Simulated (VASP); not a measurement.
Given:

```xyz
3
Lattice="2.1107 -3.6559 0.0000 2.1107 3.6559 0.0000 0.0000 0.0000 6.8536" Properties=species:S:1:pos:R:3 pbc="T T T"
Cd     2.1107    -3.6559     0.0000
I      2.1107     1.2186     1.7038
I      2.1107    -1.2186     5.1498
```

These are PBEsol GGA, VASP's PBE PAW potentials (set 64) (plane waves; VASP) values and carry that method's errors. Settings: 480 eV cut-off, 6×6×4 Γ-centred mesh, Gaussian smearing of 0.050 eV, potentials Cd I.

Without a dispersion term in the relaxation, distances and binding between the weakly bound layers, chains or molecules are unreliable, and so is what depends on them. Unless said otherwise, spin-orbit coupling is left out, though it shifts the bands of the heavy elements here.

Each row applies one change to this cell, which was relaxed at other settings and keeps the small stress of the first row; at a fixed cut-off the stress holds a Pulay part, so it need not integrate to ΔE exactly. Stress is in GPa, positive when the cell is compressed; gaps are those on the k-mesh, and 0.00 means metallic.

| change | ΔE (meV/atom) | σxx | σyy | σzz | largest shear component, with its sign (GPa) | gap (eV) |
|---|---|---|---|---|---|---|
| none | 0.0 | 0.19 | 0.19 | 0.26 | 0.00 | 2.32 |
| isotropic strain of +2.0 % | ? | ? | ? | ? | ? | ? |
| uniaxial strain of -4.0 % along z | 11.7 | 1.46 | 1.46 | 2.43 | 0.00 | 2.42 |
| isotropic strain of -1.5 % with the ions relaxed | 6.2 | 1.26 | 1.26 | 0.81 | 0.00 | 2.23 |
| uniaxial strain of +3.0 % along y | 3.6 | -0.56 | -1.27 | -0.48 | -0.02 | 2.24 |
| isotropic strain of -2.0 % | ? | ? | ? | ? | ? | ? |

### Question
Some entries are withheld; supply them.

### Answer

- isotropic strain of -2.0 %, ΔE (meV/atom): 18.4
- isotropic strain of -2.0 %, σxx: 2.76
- isotropic strain of -2.0 %, σyy: 2.76
- isotropic strain of -2.0 %, σzz: 2.72
- isotropic strain of -2.0 %, largest shear component, with its sign (GPa): 0.00
- isotropic strain of -2.0 %, gap (eV): 2.36
- isotropic strain of +2.0 %, ΔE (meV/atom): 10.1
- isotropic strain of +2.0 %, σxx: -1.68
- isotropic strain of +2.0 %, σyy: -1.68
- isotropic strain of +2.0 %, σzz: -1.53
- isotropic strain of +2.0 %, largest shear component, with its sign (GPa): 0.00
- isotropic strain of +2.0 %, gap (eV): 2.24

Failed runs are left out, and for metals the shear rows, which the mesh's noise covers.

The compound is CdI2 in the 1T layered structure.
